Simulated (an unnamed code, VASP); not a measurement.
# ZnB2S4: VASP beside the unnamed code, part 3 of 3

One calculation is typed for both programs; each brings its own data sets. How far apart do they land? The cell is generated by rule, not measured, and may not be a known phase. The cell is taken from a series of runs on this material, whose earlier steps may have relaxed, scaled, displaced or heated it; both programs get it as it stands.

VASP 6.6.1 and the unnamed code.

So far: Set-up; the unnamed code: zone-centre phonons, LDA; VASP: zone-centre phonons, LDA.

## 3. VASP: zone-centre phonons, LDA (continued)

Level of this step: LDA; plane waves and PAW (Zn, B, S); invented cell (VASP).

Numbers of over 12 decimals in the logs are rounded to 6 here.

Parts of OUTCAR (step 3):

```text
ion  position               nearest neighbor table
   1  0.250  0.750  0.500-   4 2.28   5 2.28   7 2.28   6 2.28
   2  0.000  0.000  0.000-   6 1.92   7 1.92   4 1.92   5 1.92
   3  0.750  0.250  0.500-   5 1.92   7 1.92   6 1.92   4 1.92
   4  0.380  0.318  0.468-   2 1.92   3 1.92   1 2.28
   5  0.682  0.151  0.062-   2 1.92   3 1.92   1 2.28
   6  0.849  0.912  0.532-   2 1.92   3 1.92   1 2.28
   7  0.088  0.620  0.938-   2 1.92   3 1.92   1 2.28

  LATTYP: Found a body centered tetragonal cell.
 ALAT       =     4.9244248428
 C/A-ratio  =     1.7442569560

 Subroutine GETGRP returns: Found  4 space group operations
 (whereof  4 operations were pure point group operations)

The static configuration has the point symmetry S_4 .

 Found     78 irreducible k-points:

   k-points           NKPTS =     78   k-points in BZ     NKDIM =     78   number of bands    NBANDS=     28

   dimension x,y,z NGX =    40 NGY =   40 NGZ =   40
   dimension x,y,z NGXF=    80 NGYF=   80 NGZF=   80

   ENCUT  =  500.0 eV  36.75 Ry    6.06 a.u.  10.08 10.08 10.08*2*pi/ulx,y,z

   NELECT =      42.0000    total number of electrons

 k-points in reciprocal lattice and weights: Automatic mesh
   0.00000000  0.00000000  0.00000000       0.002
   0.12500000  0.00000000 -0.00000000       0.016
   0.25000000  0.00000000 -0.00000000       0.016
   0.37500000  0.00000000 -0.00000000       0.016
   0.50000000  0.00000000 -0.00000000       0.008
   0.12500000  0.12500000 -0.00000000       0.016
   0.25000000  0.12500000 -0.00000000       0.016
  -0.25000000 -0.12500000  0.37500000       0.016
   0.37500000  0.12500000 -0.00000000       0.016
[...]
-----------------------------------------------------------------------------------
    total drift:                                0.000002      0.000002      0.000001

 Eigenvectors and eigenvalues of the dynamical matrix
 ----------------------------------------------------

   1 f  =   20.661924 THz   129.822697 2PiTHz  689.207597 cm-1    85.450813 meV
             X         Y         Z           dx          dy          dz
      2.462212  0.000000  2.147366     0.004948    0.001692    0.000000
      0.000000  0.000000  0.000000     0.238159    0.752758   -0.000000
      0.000000  2.462212  2.147366     0.331937    0.338005    0.000000
      1.000378  1.306582  0.985703    -0.137482   -0.132088   -0.065386
     -1.155630  1.461835  3.309028    -0.031488   -0.185670   -0.001097
      1.461835  1.155630  5.280434    -0.137482   -0.132088    0.065386
      3.617843  1.000378 -0.985703    -0.031488   -0.185670    0.001097

   2 f  =   20.661924 THz   129.822697 2PiTHz  689.207597 cm-1    85.450813 meV
             X         Y         Z           dx          dy          dz
      2.462212  0.000000  2.147366     0.001692   -0.004948    0.000000
      0.000000  0.000000  0.000000     0.752758   -0.238159   -0.000000
      0.000000  2.462212  2.147366     0.338005   -0.331937    0.000000
      1.000378  1.306582  0.985703    -0.185670    0.031488   -0.001097
     -1.155630  1.461835  3.309028    -0.132088    0.137482    0.065386
      1.461835  1.155630  5.280434    -0.185670    0.031488    0.001097
      3.617843  1.000378 -0.985703    -0.132088    0.137482   -0.065386

   3 f  =   20.226776 THz   127.088585 2PiTHz  674.692638 cm-1    83.651188 meV
             X         Y         Z           dx          dy          dz
      2.462212  0.000000  2.147366     0.000000   -0.000000   -0.046764
      0.000000  0.000000  0.000000     0.000000   -0.000000    0.383721
      0.000000  2.462212  2.147366     0.000000   -0.000000   -0.870884
      1.000378  1.306582  0.985703    -0.100077    0.073352    0.087391
     -1.155630  1.461835  3.309028    -0.073352   -0.100077    0.087391
      1.461835  1.155630  5.280434     0.100077   -0.073352    0.087391
      3.617843  1.000378 -0.985703     0.073352    0.100077    0.087391

   4 f  =   18.750406 THz   117.812278 2PiTHz  625.446236 cm-1    77.545415 meV
             X         Y         Z           dx          dy          dz
      2.462212  0.000000  2.147366     0.013950   -0.002199   -0.000000
      0.000000  0.000000  0.000000     0.112747   -0.465805    0.000000
      0.000000  2.462212  2.147366     0.152400    0.769558    0.000000
      1.000378  1.306582  0.985703     0.110069   -0.009633   -0.000660
     -1.155630  1.461835  3.309028    -0.196979   -0.076917    0.142861
      1.461835  1.155630  5.280434     0.110069   -0.009633    0.000660
      3.617843  1.000378 -0.985703    -0.196979   -0.076917   -0.142861

   5 f  =   18.750406 THz   117.812278 2PiTHz  625.446236 cm-1    77.545415 meV
             X         Y         Z           dx          dy          dz
      2.462212  0.000000  2.147366     0.002199    0.013950   -0.000000
      0.000000  0.000000  0.000000     0.465805    0.112747   -0.000000
      0.000000  2.462212  2.147366    -0.769558    0.152400   -0.000000
      1.000378  1.306582  0.985703     0.076917   -0.196979   -0.142861
     -1.155630  1.461835  3.309028     0.009633    0.110069   -0.000660
      1.461835  1.155630  5.280434     0.076917   -0.196979    0.142861
      3.617843  1.000378 -0.985703     0.009633    0.110069    0.000660

   6 f  =   17.691131 THz   111.156657 2PiTHz  590.112624 cm-1    73.164608 meV
             X         Y         Z           dx          dy          dz
      2.462212  0.000000  2.147366    -0.000000    0.000000   -0.015417
      0.000000  0.000000  0.000000     0.000000    0.000000    0.847892
      0.000000  2.462212  2.147366    -0.000000   -0.000000    0.268275
      1.000378  1.306582  0.985703    -0.026253   -0.164466   -0.156458
     -1.155630  1.461835  3.309028     0.164466   -0.026253   -0.156458
      1.461835  1.155630  5.280434     0.026253    0.164466   -0.156458
      3.617843  1.000378 -0.985703    -0.164466    0.026253   -0.156458

   7 f  =   13.071534 THz    82.130869 2PiTHz  436.019435 cm-1    54.059496 meV
             X         Y         Z           dx          dy          dz
      2.462212  0.000000  2.147366    -0.000000    0.000000    0.000000
      0.000000  0.000000  0.000000     0.000000    0.000000   -0.000000
      0.000000  2.462212  2.147366     0.000000   -0.000000    0.000000
      1.000378  1.306582  0.985703    -0.023488   -0.322134   -0.381678
     -1.155630  1.461835  3.309028    -0.322134    0.023488    0.381678
      1.461835  1.155630  5.280434     0.023488    0.322134   -0.381678
      3.617843  1.000378 -0.985703     0.322134   -0.023488    0.381678

   8 f  =   12.609978 THz    79.230828 2PiTHz  420.623587 cm-1    52.150655 meV
             X         Y         Z           dx          dy          dz
      2.462212  0.000000  2.147366    -0.000000    0.000000   -0.252495
      0.000000  0.000000  0.000000    -0.000000    0.000000    0.025122
      0.000000  2.462212  2.147366     0.000000   -0.000000   -0.188911
      1.000378  1.306582  0.985703     0.408449   -0.212458    0.114072
     -1.155630  1.461835  3.309028     0.212458    0.408449    0.114072
      1.461835  1.155630  5.280434    -0.408449    0.212458    0.114072
      3.617843  1.000378 -0.985703    -0.212458   -0.408449    0.114072

   9 f  =   11.356055 THz    71.352201 2PiTHz  378.797236 cm-1    46.964851 meV
             X         Y         Z           dx          dy          dz
      2.462212  0.000000  2.147366    -0.000000   -0.000000   -0.000000
      0.000000  0.000000  0.000000    -0.000000    0.000000   -0.000000
      0.000000  2.462212  2.147366     0.000000   -0.000000   -0.000000
      1.000378  1.306582  0.985703    -0.425340    0.213183   -0.153750
     -1.155630  1.461835  3.309028     0.213183    0.425340    0.153750
      1.461835  1.155630  5.280434     0.425340   -0.213183   -0.153750
      3.617843  1.000378 -0.985703    -0.213183   -0.425340    0.153750

  10 f  =   10.694906 THz    67.198074 2PiTHz  356.743653 cm-1    44.230556 meV
             X         Y         Z           dx          dy          dz
      2.462212  0.000000  2.147366     0.315397   -0.017970   -0.000000
      0.000000  0.000000  0.000000     0.129508   -0.154446    0.000000
      0.000000  2.462212  2.147366    -0.186884    0.145955    0.000000
      1.000378  1.306582  0.985703    -0.281533    0.275395    0.007984
     -1.155630  1.461835  3.309028     0.072391   -0.260187   -0.416617
      1.461835  1.155630  5.280434    -0.281533    0.275395   -0.007984
      3.617843  1.000378 -0.985703     0.072391   -0.260187    0.416617

  11 f  =   10.694906 THz    67.198074 2PiTHz  356.743653 cm-1    44.230556 meV
             X         Y         Z           dx          dy          dz
      2.462212  0.000000  2.147366     0.017970    0.315397    0.000000
      0.000000  0.000000  0.000000     0.154446    0.129508    0.000000
      0.000000  2.462212  2.147366    -0.145955   -0.186884    0.000000
      1.000378  1.306582  0.985703     0.260187    0.072391    0.416617
     -1.155630  1.461835  3.309028    -0.275395   -0.281533    0.007984
      1.461835  1.155630  5.280434     0.260187    0.072391   -0.416617
      3.617843  1.000378 -0.985703    -0.275395   -0.281533   -0.007984

  12 f  =    9.895061 THz    62.172504 2PiTHz  330.063720 cm-1    40.922667 meV
             X         Y         Z           dx          dy          dz
      2.462212  0.000000  2.147366    -0.000000   -0.000000    0.065920
      0.000000  0.000000  0.000000    -0.000000   -0.000000    0.257035
      0.000000  2.462212  2.147366     0.000000    0.000000    0.100950
      1.000378  1.306582  0.985703     0.248570    0.402959   -0.075405
    [... 91 further lines ...]
      1.461835  1.155630  5.280434     0.383835   -0.010778   -0.001386
      3.617843  1.000378 -0.985703     0.384516   -0.008110   -0.000901

 ELASTIC MODULI CONTR FROM IONIC RELAXATION (kBar)
 Direction    XX          YY          ZZ          XY          YZ          ZX
 --------------------------------------------------------------------------------
 XX        -521.8541   -241.7235   -151.3532     43.7136      0.0000     -0.0000
 YY        -241.7235   -521.8541   -151.3532    -38.0315     -0.0000     -0.0000
 ZZ        -151.3532   -151.3532   -149.2860      1.4421      0.0000     -0.0000
 XY          43.7136    -38.0315      1.4421   -428.4435      0.0000     -0.0000
 YZ           0.0000      0.0000      0.0000      0.0000   -335.7872     -1.7419
 ZX           0.0000     -0.0000     -0.0000     -0.0000     -1.7419   -337.2813
 --------------------------------------------------------------------------------
```

## 4. Comparison

Known differences besides the potentials themselves: fixed occupations in the unnamed code, narrow Gaussian smearing in VASP; VASP's run holds the zone centre alone; the cutoff is 420 eV in the unnamed code and 500 eV in VASP; VASP's log shows a relativistic correction to its local exchange, the unnamed code's none. Total energies have different zeros and are not compared.

Both answers:

| quantity | unnamed code | VASP | difference |
| --- | --- | --- | --- |
| optical mode 1 to 2 (cm⁻¹) | 149.2 | 148.4 | +0.58 % |
| optical mode 3 (cm⁻¹) | 164.8 | 164.0 | +0.46 % |
| optical mode 4 to 5 (cm⁻¹) | 282.5 | 283.3 | -0.28 % |
| optical mode 6 (cm⁻¹) | 290.9 | 291.2 | -0.12 % |
| optical mode 7 (cm⁻¹) | 329.0 | 330.1 | -0.32 % |
| optical mode 8 to 9 (cm⁻¹) | 356.0 | 356.7 | -0.20 % |
| optical mode 10 (cm⁻¹) | 378.6 | 378.8 | -0.05 % |
| optical mode 11 (cm⁻¹) | 419.6 | 420.6 | -0.25 % |
| optical mode 12 (cm⁻¹) | 438.3 | 436.0 | +0.52 % |
| optical mode 13 (cm⁻¹) | 595.3 | 590.1 | +0.88 % |
| optical mode 14 to 15 (cm⁻¹) | 630.8 | 625.4 | +0.86 % |
| optical mode 16 (cm⁻¹) | 678.7 | 674.7 | +0.59 % |
| optical mode 17 to 18 (cm⁻¹) | 693.4 | 689.2 | +0.61 % |

Modes are paired by rising frequency, not by their patterns, so a pair may set unlike modes beside each other; they are those without the splitting of longitudinal modes.

## 5. Outcome

```yaml
r_m_s_difference_of_the_optical_zone_centre_modes_each_program_s_sorted_by_frequency_zone_centre_phonons_lda: 2.9 cm⁻¹
difference_in_optical_mode_13_zone_centre_phonons_lda: +0.9 %
```

The r.m.s. difference of the optical zone-centre modes, each program's sorted by frequency is 2.9 cm⁻¹ (zone-centre phonons, LDA). Among the rows given in per cent, the largest difference of the zone-centre phonons, LDA pair is in optical mode 13, +0.9 %. Such differences can come from data sets, numerical settings and the points named under the comparisons, not from the functional's error against experiment.

Wall times of the underlying runs (DFPT phonons, LDA, ZnB2S4, 7 atoms, k-mesh 8×8×8), on shared hosts:

| program | cutoff | q-mesh | hardware | wall time |
| --- | --- | --- | --- | --- |
| VASP | 500 eV | – | 2 MPI ranks of Intel Xeon 6975P-C (Granite Rapids) | not given |
| unnamed code | 420 eV | 2×2×2 | 8 threads of Intel Xeon 6975P-C (Granite Rapids) | 4.4 min |

[Lines on the potential files, build, host, timing and source positions are cut from VASP's logs without a mark.]

[Logs are printed without paths, hosts, clocks, repeated set-up lines and the standing remarks that a program may print on its own settings, such as how far it seeks lower states.]

[Hosts, paths, dates, database ids (printed as entryN), source tags and the programs' standing remarks are cut or masked in the printed files.]

[VASP runs that did not converge can be left out without a line of their own.]
